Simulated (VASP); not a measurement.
Calculation: PBEsol GGA, VASP's PBE PAW potentials (set 64) (plane waves; VASP).

VASP ran on this input.

### POSCAR
```
Be atom
13.0
  0.9230769231   0.0000000000   0.0000000000
  0.0000000000   0.9615384615   0.0000000000
  0.0000000000   0.0000000000   1.0000000000
Be
1
Direct
  0.0000000000   0.0000000000   0.0000000000
```

### KPOINTS
```
Automatic mesh
0
Gamma
1 1 1
0 0 0
```

### INCAR
```
# general
SYSTEM  = Be atom
PREC    = Normal
ENCUT   = 520
LREAL   = .FALSE.
LASPH   = .TRUE.
ISYM    = 0

# electronic loop
EDIFF   = 1E-6
NELM    = 200
ALGO    = All

# smearing
ISMEAR  = 0
SIGMA   = 0.01

# functional
GGA     = PS

# spin
ISPIN   = 2
MAGMOM  = 0
NUPDOWN = 0

# output
LWAVE   = .FALSE.
LCHARG  = .FALSE.
LORBIT  = 10
```

POTCAR, in this order: Be (PBE.64 set). Program: vasp_gam. Read from the step before: WAVECAR.

Output of the run:

File OUTCAR:
```
 ion  position               nearest neighbor table
   1  0.000  0.000  0.000-
 Subroutine IBZKPT returns following result:
 Found      1 irreducible k-points:

 Following reciprocal coordinates:
            Coordinates               Weight
  0.000000  0.000000  0.000000      1.000000
   k-points           NKPTS =      1   k-points in BZ     NKDIM =      1   number of bands    NBANDS=      5
   number of dos      NEDOS =    301   number of ions     NIONS =      1
   total plane-waves  NPLWV = 392000
   dimension x,y,z NGX =    70 NGY =   70 NGZ =   80
   dimension x,y,z NGXF=   140 NGYF=  140 NGZF=  160
   ions per type =               1
   PREC   = normal    normal or accurate (medium, high low for compatibility)
   ISTART =      1    job   : 0-new  1-cont  2-samecut
   ICHARG =      0    charge: 1-file 2-atom 10-const
   ISPIN  =      2    spin polarized calculation?
   LNONCOLLINEAR =      F non collinear calculations
   LSORBIT =      F    spin-orbit coupling
   INIWAV =      1    electr: 0-lowe 1-rand  2-diag
   ENCUT  =  520.0 eV  38.22 Ry    6.18 a.u.  22.31 23.24 24.17*2*pi/ulx,y,z
   NELM   =    200;   NELMIN=  2; NELMDL=  0     # of ELM steps
   EDIFF  = 0.1E-05   stopping-criterion for ELM
   LREAL  =      F    real-space projection
...
```

**OSZICAR**
```
       N       E                     dE             d eps       ncg     rms           ort
SDA:   1    -0.207265116954E-01   -0.20727E-01    0.00000E+00     5   0.542E-02   0.000E+00
CGA:   2    -0.226592077369E-01   -0.19327E-02   -0.19271E-02     5   0.144E-03   0.361E-04
CGA:   3    -0.227116849063E-01   -0.52477E-04   -0.52628E-04     5   0.115E-04  -0.102E-05
CGA:   4    -0.227163592227E-01   -0.46743E-05   -0.47922E-05     5   0.158E-05  -0.620E-06
CGA:   5    -0.227169936980E-01   -0.63448E-06   -0.66465E-06     5   0.268E-06  -0.156E-06
   1 F= -.22716994E-01 E0= -.22716994E-01  d E =-.324274E-12  mag=     0.0000
```

File OUTCAR:
```
------------------------ aborting loop because EDIFF is reached ----------------------------------------
  FORCE on cell =-STRESS in cart. coord.  units (eV):
  Direction    XX          YY          ZZ          XY          YZ          ZX
  --------------------------------------------------------------------------------------
  Total       -0.0008306     -0.0004304     -0.0002695      0.0000000     -0.0000000     -0.0000000
  in kB       -0.0006824     -0.0003536     -0.0002214      0.0000000     -0.0000000     -0.0000000
  external PRESSURE =      -0.0004191 kB  Pullay stress =       0.0000000 kB
  volume of cell :     1950.00
      direct lattice vectors                 reciprocal lattice vectors
    12.000000000  0.000000000  0.000000000     0.083333333  0.000000000  0.000000000
     0.000000000 12.500000000  0.000000000     0.000000000  0.080000000  0.000000000
     0.000000000  0.000000000 13.000000000     0.000000000  0.000000000  0.076923077
 POSITION                                       TOTAL-FORCE (eV/Angst)
 -----------------------------------------------------------------------------------
      0.00000      0.00000      0.00000        -0.000000      0.000000      0.000000
 -----------------------------------------------------------------------------------
    total drift:                               -0.000000      0.000000      0.000000
  FREE ENERGIE OF THE ION-ELECTRON SYSTEM (eV)
  ---------------------------------------------------
  free  energy   TOTEN  =        -0.0227169937 eV

  energy  without entropy=       -0.0227169937  energy(sigma->0) =       -0.02271699

 total charge

# of ion       s       p       d       tot
------------------------------------------
    1        0.663   0.000   0.000   0.663

 magnetization (x)

# of ion       s       p       d       tot
------------------------------------------
    1        0.000   0.000   0.000   0.000
```
(Selected blocks of OUTCAR.)

The atom is in its closed-shell 2s² singlet, the ground state of Be.

The cell is a free atom in a box.
